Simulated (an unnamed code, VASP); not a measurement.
**PtSe2 in two plane-wave programs**

One calculation is typed for both programs; each brings its own data sets. How far apart do they land? The cell is taken from a series of runs on this material, whose earlier steps may have relaxed, scaled, displaced or heated it; both programs get it as it stands.

Method: plane waves, with VASP 6.6.1 beside it; PBE, in the unnamed code.

## 1. The structure

The cell holds 3 atoms: 1 Pt and 2 Se. Cell: a = 3.636 Å, b = 3.663 Å, c = 30.460 Å, α = 90.0°, β = 90.0°, γ = 119.8°. Vacuum lies along c.

## 2. The unnamed code: zone-centre phonons, PBE

The unnamed code runs on its PAW soft_1 files.

Second derivatives magnify differences that forces hide, and they need a tight electronic threshold.

File input.yaml:

```yaml
crystal:
  lattice:
    - [3.6356522759, 0.0, 0.0]
    - [-1.817826138, 3.1800529026, 0.0]
    - [0.0, 0.0, 30.46]
  atoms:
    - { symbol: Pt, position: [0.3352145918, 0.6704291836, 0.3282994091] }
    - { symbol: Se, position: [0.6657260374, 0.3314520748, 0.376309319] }
    - { symbol: Se, position: [0.6657260374, 0.3314520748, 0.2802894991] }
  periodic: [true, true, false]
kpoints:
  mp_grid: { grid: [15, 15, 1] }
hamiltonian:
  xc: pbe
  pseudopotentials: { kind: paw, paw: { folder: soft_1 } }
scf:
  occupations: { method: methfessel_paxton, width: 0.2 }
output:
  eigenvalues: true
phonons:
  method: dfpt
```

Started as:

```console
$ dft run input.yaml --threads 4 --pin off --max-ram 16384MiB --backend cpu --events-out ev --progress --plain --runs-dir out
```

Numbers of over 12 decimals in the logs are rounded to 6 here.

The log of the run:

```text
Warning: crystal.symmetry: narrowed to the stabiliser of the run's FFT grids — unitary ops 4 → 2. A phonons.method: dfpt run fills in the rows of the dynamical matrix that it does not solve by its symmetry operations, which is exact only for operations that map its FFT grids onto themselves: filled in by any other, the frequencies could depend on the order in which like atoms are typed, or, by more than the grids' own error, on where the crystal sits among the grids' points. Excluded: 2 operations. The run can therefore solve more perturbations, solve them on more k-points, or both, and cost more. [rest of the remark cut]
Engine: dft, aarch64-unknown-linux-gnu
Pseudopotentials: kind: paw
Pseudopotential: Pt, paw, valence charge 18, recommended cutoff 420 eV (normal), soft_1/Pt.paw
Pseudopotential: Se, paw, valence charge 16, recommended cutoff 420 eV (normal), soft_1/Se.paw
Functional definition: PBE
  parameter kappa = 0.804
  parameter beta = 0.066725
  exchange = pbe_x(kappa = kappa, mu = beta*pi^2/3)
  correlation = pbe_c(beta = beta)
Crystal: 3 atoms, lattice volume = 352.165 Å³
Basis set: ecut = 420 eV, 6837 PW (Γ), exchange–correlation on 50×50×432 points (8 copies of the dense FFT grid, shifted against one another)
Bands: 30, of which v1, the nominal top of the filled ones, is band 25 counted from 1 (24 counted from 0)
Symmetry: 4 space group operations
k-points: 64 of 225 (irreducible under 2 space group operations, time reversal used)
Non-local potential: Pt, projectors of the file, l = 0: 3, l = 1: 2, l = 2: 2, l = 3: 1
Non-local potential: Se, projectors of the file, l = 0: 2, l = 1: 2, l = 2: 3, l = 3: 1
PAW form: soft (Blöchl's): semilocal exchange-correlation on the pseudo side does not see the compensation charge
PAW one-centre angular grid: Pt, 590 points (default); XC on 64 Gauss nodes
PAW one-centre angular grid: Se, 590 points (default); XC on 64 Gauss nodes
Initial density: superposition of atomic densities (neutral atoms: chi_scale 0, normalization atom)
Initial wavefunctions: pseudopotential atomic-orbital guess
Functional: x = pbe(κ = 0.804, μ = 0.219515), c = pbe(β = 0.066725)
SCF iter   1: F=—  HF=-23463.245772 eV  |F-HF|=—  |Δ(HF+E_count)|=         —  Δρ=2.81e-2  dr2=3.04e0  ethr=3.10e-3  ⟨swp⟩=11.5  Hψ=11024  notcnv=0
preconditioner: auto → LDOS  [metal: Δε(μ)=0.017 eV  Ē_g=8.804 eV  σ=0.200 eV  W_gap=0.07  n_scr=18 (ndim 8)  ℏωp=9.3 eV  f_vac=0.780  D(μ)=2.51/eV (n_scr^D=10)  β→1.0]
SCF iter   2: F=—  HF=-23462.786913 eV  |F-HF|=—  |Δ(HF+E_count)|=   4.59e-1  S|Δr|=    0.00e0  Δρ=8.10e-3  dr2=2.69e-1  ethr=3.10e-3  ⟨swp⟩=3.0  Hψ=5019  notcnv=0
SCF iter   3: F=—  HF=-23462.725875 eV  |F-HF|=—  |Δ(HF+E_count)|=   6.10e-2  S|Δr|=    0.00e0  Δρ=3.66e-3  dr2=6.42e-2  ethr=5.38e-4  ⟨swp⟩=3.0  Hψ=4488  notcnv=0
SCF iter   4: F=—  HF=-23462.707129 eV  |F-HF|=—  |Δ(HF+E_count)|=   1.87e-2  S|Δr|=    0.00e0  Δρ=1.39e-3  dr2=7.43e-3  ethr=1.28e-4  ⟨swp⟩=4.0  Hψ=5197  notcnv=0
SCF iter   5: F=—  HF=-23462.705607 eV  |F-HF|=—  |Δ(HF+E_count)|=   1.52e-3  S|Δr|=    0.00e0  Δρ=2.53e-4  dr2=2.47e-4  ethr=1.49e-5  ⟨swp⟩=2.7  Hψ=3242  notcnv=0
SCF iter   6: F=—  HF=-23462.705606 eV  |F-HF|=—  |Δ(HF+E_count)|=   1.96e-6  S|Δr|=    0.00e0  Δρ=6.37e-5  dr2=1.90e-5  ethr=4.93e-7  ⟨swp⟩=3.0  Hψ=3768  notcnv=0
SCF iter   7: F=—  HF=-23462.705614 eV  |F-HF|=—  |Δ(HF+E_count)|=   8.20e-6  S|Δr|=    0.00e0  Δρ=6.07e-6  dr2=1.31e-7  ethr=3.80e-8  ⟨swp⟩=3.3  Hψ=3785  notcnv=0
SCF iter   8: F=—  HF=-23462.705708 eV  |F-HF|=—  |Δ(HF+E_count)|=   9.42e-5  S|Δr|=    0.00e0  Δρ=1.20e-6  dr2=7.00e-9  ethr=2.62e-10  ⟨swp⟩=4.0  Hψ=4741  notcnv=0
SCF iter   9: F=—  HF=-23462.705708 eV  |F-HF|=—  |Δ(HF+E_count)|=   2.23e-8  S|Δr|=    0.00e0  Δρ=3.79e-7  dr2=6.14e-10  ethr=1.40e-11  ⟨swp⟩=3.2  Hψ=4234  notcnv=0
SCF iter  10: F=—  HF=-23462.705708 eV  |F-HF|=—  |Δ(HF+E_count)|=   8.79e-9  S|Δr|=    0.00e0  Δρ=9.08e-8  dr2=3.73e-11  ethr=1.23e-12  ⟨swp⟩=3.3  Hψ=3586  notcnv=0
SCF iter  11: F=-23462.705708 eV  HF=-23462.705708 eV  |F-HF|=2.00e-10  |Δ(HF+E_count)|=  3.13e-10  S|Δr|=    0.00e0  Δρ=3.66e-8  dr2=6.45e-12  ethr=1.00e-12  ⟨swp⟩=15.3  Hψ=13907  notcnv=0
SCF 1 converged in 11 iterations: F = -23462.705708 eV  dr2 = 6.45e-12
  greatest PAW one-centre occupation: 1.000 electrons in one spin orbital (limit 2), on the Pt atom at site 0 (counted from 0), in its partial waves of l = 0
DFPT response loops at Γ: preconditioner auto → none (partly filled bands, converged f_vac=0.782); β = 0.50; Broyden in place of MSR1
SCF converged after 11 iterations
Stability not checked: this state was not tested for a lower state beside it, because cold or Methfessel-Paxton smearing, or corrected tetrahedra, fill the levels in a way that the test cannot read (fill_not_monotonic; see scf.lower_state_search)
Free energy (F): -23462.705708 eV
Harris-Foulkes:  -23462.705708 eV  (|F-HF|=2.00e-10)
Internal energy: -23462.704473 eV  (E = F + TS)
E sigma→0 (E₀):  -23462.705399 eV
Entropy (-TS):   -0.001235 eV (-0.412 meV/atom)
Fermi energy:    -4.704194 eV
Step filling:    the computed levels leave a gap of 0.0302 eV = 0.2 smearing widths at the electron count; against every level under it full and every level over it empty, smearing changes F+E_penalty+E_count by +0.434 meV and its σ→0 estimate by +0.743 meV
--- Per-component energies (eV) ---
  E_band       = -1843.675680
  E_kinetic    = 814.914525
  E_local      = -127812.234935  (includes V_loc(G=0)·N_el)
  E_nonlocal   = -502.838215
  E_hartree    = 63401.009349
  E_xc         = -400.428164
  E_vxc        = -449.306306  (∫ρ·V_xc dr)
  E_paw        = -13745.247470  (= ΣΔE_a)
  E_vpaw       = -696.229917  (= ΣTr[D̂ρ^β])
  E_aug_tail   = 0.000382  (compensation charges beyond the density's cutoff)
  E_ewald      = 54782.120055
  E_smearing   = -0.001235  (= −TS)
  E_closure    = 0.000000  (closes the sum)
  Σ components = -23462.705708   (vs F -23462.705708, Δ=0.00e0)
--- Band table (eV; the first three rows and the last of 64) ---
  k-point 0: bands = [... 21 lower, -7.1888, -6.1397, -4.1866, -4.1307, -3.9907, -3.8811, -2.1553, -0.4089, ... 1 higher]
  k-point 1: bands = [... 21 lower, -7.2421, -6.0855, -4.3191, -4.2336, -4.1418, -3.9839, -1.8496 (-1.8496°), -0.3432, ... 1 higher]
  k-point 2: bands = [... 21 lower, -7.4012, -5.9970, -4.6953, -4.6921, -4.2640, -4.0213, -1.2346 (-1.2346°), -0.1548, ... 1 higher]
  k-point 63: bands = [... 21 lower, -8.1259, -7.1841, -6.8416, -5.6176, -4.3686, -3.4795, -0.4396, 1.4218, ... 1 higher]
  ° read free of the cell's end (the report's vacuum.weakly_bound_levels)
--- Phonons (Γ-DFPT): 9 representative perturbations + reference, on 64 of 225 k-points (Σ response iterations 47) ---
  ASR residual: 2.231e-5 → 0.000e0 eV/Å²; symmetrization residual: 1.664e-5 eV/Å²
  The last average, over the group as it would stand without the narrowing to the FFT grids, took up to 5.391e-6 eV/Å² of the zone centre's force constants
  ASR residual per site (eV/Å²): 2.23e-5 1.34e-5 1.36e-5
  Γ frequencies (cm⁻¹): 0.00 0.00 0.00 101.13 101.87 103.97 104.10 128.05 191.31
  non-analytic LO–TO correction: not included (Born effective charges unavailable; polar crystals: no LO–TO splitting at Γ)
```

It took 4.7 min on 4 threads of Arm Neoverse V1, shared host; peak memory 2.3 GiB.

The column dr2 measures how far the density is from self-consistency, as an energy; F and HF (Harris–Foulkes) agree once it is small.

(Continued in part 2 of 2.)

[Lines on the potential files, build, host, timing and source positions are cut from VASP's logs without a mark.]

[Logs are printed without paths, hosts, clocks, repeated set-up lines and the standing remarks that a program may print on its own settings, such as how far it seeks lower states.]

[Hosts, paths, dates, database ids (printed as entryN), source tags and the programs' standing remarks are cut or masked in the printed files.]

[VASP runs that did not converge can be left out without a line of their own.]
